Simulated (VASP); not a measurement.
YGa2 (space group P6/mmm): the measured cell of entry 1523117 of the Crystallography Open Database is

```
CELL_PARAMETERS angstrom
      4.21700     0.00000     0.00000
     -2.10850     3.65203     0.00000
      0.00000     0.00000     4.11100
ATOMIC_POSITIONS crystal
  Ga 0.33333 0.66667 0.50000
  Ga 0.66667 0.33333 0.50000
  Y  0.00000 0.00000 0.00000
```

Calculation: LDA (Ceperley-Alder, Perdew-Zunger), VASP's LDA PAW potentials (set 64) (plane waves; VASP). Settings: 400 eV cut-off, 10×10×9 Γ-centred mesh, tetrahedra with Blöchl corrections, potentials Ga_d Y_sv.

The calculation is for a static lattice at zero pressure; the measurement, whose temperature isn't given here, holds thermal and zero-point expansion. The entry's conditions were not checked, so it may have been measured under pressure.

### Question
How far does the relaxed conventional cell lie from the measured one?

### Answer

```tsv
	measured	computed	difference
a (Å)	4.217	4.114	-2.4 %
c (Å)	4.111	3.994	-2.8 %
V (Å³/atom)	21.10	19.51	-7.5 %
```

The structure comes from a measured YGa2 entry (P6/mmm) of the Crystallography Open Database, whose conditions weren't checked. It was relaxed first, which changed the volume by -8 %. Symmetry was kept, so distortions that lower it aren't found. The electron count is odd and the run is not spin-polarised, which forces a metal.
